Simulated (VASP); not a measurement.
A convergence study with VASP on Nb (bcc): one setting is varied, all else stays as given below, so the limit is that of these other settings. The cell's lengths are 1 % over those of the tabulated start, so it is off equilibrium.

```
Nb
1.0
   -1.66650     1.66650     1.66650
    1.66650    -1.66650     1.66650
    1.66650     1.66650    -1.66650
Nb
1
Direct
  0.00000   0.00000   0.00000
```

Calculation: PBE GGA, VASP's PBE PAW potentials (set 64) (plane waves; VASP). The tightest run used: 1000 eV cut-off, 17×17×17 Γ-centred mesh, first-order Methfessel-Paxton smearing of 0.10 eV, potentials Nb_sv.

**Question.** The settings run are ENCUT = 150; ENCUT = 200; ENCUT = 250; ENCUT = 300; ENCUT = 350; ENCUT = 400; ENCUT = 450; ENCUT = 500; ENCUT = 550; ENCUT = 600; ENCUT = 650; ENCUT = 700; ENCUT = 750; ENCUT = 800; ENCUT = 850; ENCUT = 1000. From which on does the energy per atom stay within 0.001 eV/atom of the tightest run?

**Answer.** From ENCUT = 500 on: it is off by 0.0001 there and by no more than 0.001 in any finer run, while ENCUT = 450 is off by 0.0011.
| setting | E (eV/atom) | pressure (GPa) | plane waves | difference judged (eV/atom) |
|---|---|---|---|---|
| ENCUT = 150 | -5.8366 | -380.70 | 83 | 4.3740 |
| ENCUT = 200 | -9.9679 | -78.98 | 135 | 0.2427 |
| ENCUT = 250 | -10.2228 | -12.40 | 177 | 0.0122 |
| ENCUT = 300 | -10.1970 | -4.98 | 236 | 0.0136 |
| ENCUT = 350 | -10.2021 | -4.58 | 285 | 0.0085 |
| ENCUT = 400 | -10.2081 | -4.47 | 366 | 0.0025 |
| ENCUT = 450 | -10.2095 | -4.17 | 414 | 0.0011 |
| ENCUT = 500 | -10.2105 | -3.93 | 479 | 0.0001 |
| ENCUT = 550 | -10.2105 | -3.87 | 559 | 0.0001 |
| ENCUT = 600 | -10.2105 | -3.87 | 635 | 0.0001 |
| ENCUT = 650 | -10.2106 | -3.86 | 715 | 0.0000 |
| ENCUT = 700 | -10.2108 | -3.85 | 792 | 0.0002 |
| ENCUT = 750 | -10.2108 | -3.84 | 899 | 0.0002 |
| ENCUT = 800 | -10.2108 | -3.83 | 968 | 0.0002 |
| ENCUT = 850 | -10.2108 | -3.83 | 1055 | 0.0002 |
| ENCUT = 1000 | -10.2106 | -3.83 | 1348 | 0.0000 |

Left out are rungs that failed or repeat a setting and relaxations that didn't move; long series are thinned to 24 rows.

The compound is Nb in the bcc structure. The cell was not relaxed at this level.
